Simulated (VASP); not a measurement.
All values below come from LDA (Ceperley-Alder, Perdew-Zunger), VASP's LDA PAW potentials (set 64) (plane waves; VASP 6.6.1).

Input for VASP

### POSCAR
```
KBr
1
    0.0000000000     3.1897936738     3.1897936738
    3.1897936738     0.0000000000     3.1897936738
    3.1897936738     3.1897936738     0.0000000000
K Br
1 1
Direct
  0.0000000000   0.0000000000   0.0000000000
  0.5000000000   0.5000000000   0.5000000000
```

### INCAR
```
ALGO  =  Normal
EDIFF  =  1E-6
EDIFFG  =  -0.02
ENCUT  =  500
IBRION  =  2
ISIF  =  3
ISMEAR  =  0
LASPH  =  .TRUE.
LCHARG  =  .FALSE.
LMAXMIX  =  4
LREAL  =  .FALSE.
LWAVE  =  .FALSE.
NELM  =  100
NSW  =  40
PREC  =  Accurate
PSTRESS  =  50
SIGMA  =  0.05
SYSTEM  =  KBr
```

File KPOINTS:
```
Automatic mesh
0
G
  7 7 7
0 0 0
```

POTCAR, in this order: K_sv Br (LDA.64 set). Program: vasp_std.

Energy and stress use the plane-wave basis of the starting cell.

Predict the energy per atom (σ→0), volume per atom, band gap (on the k-mesh).

The energy per atom (σ→0) is -3.353 eV/atom, the band gap (on the k-mesh) is 4.86 eV and the volume per atom comes out as 27.60 Å³/atom.

### OSZICAR
```
...
       N       E                     dE             d eps       ncg     rms          rms(c)
DAV:   1    -0.671953120121E+01    0.58971E-02   -0.32521E-01   592   0.631E+00    0.693E-01
DAV:   2    -0.670855952968E+01    0.10972E-01   -0.26521E-02   580   0.164E+00    0.307E-01
DAV:   3    -0.670571316187E+01    0.28464E-02   -0.10100E-02   808   0.915E-01    0.246E-01
DAV:   4    -0.670579511675E+01   -0.81955E-04   -0.27706E-04   696   0.147E-01    0.947E-02
DAV:   5    -0.670581644172E+01   -0.21325E-04   -0.25134E-04   760   0.879E-02    0.171E-02
DAV:   6    -0.670581660929E+01   -0.16756E-06   -0.40534E-06   572   0.215E-02
   3 F= -.49830920E+01 E0= -.49830920E+01  d E =-.174186E+00
```

The compound is KBr in the rock salt structure. This run relaxes it under an external pressure of 5 GPa, where real KBr has the CsCl structure, so the rock salt phase here is metastable. F and E0 in the last line of OSZICAR include the pressure–volume term; the energy per atom given above doesn't. Symmetry was kept, so distortions that lower it aren't found.
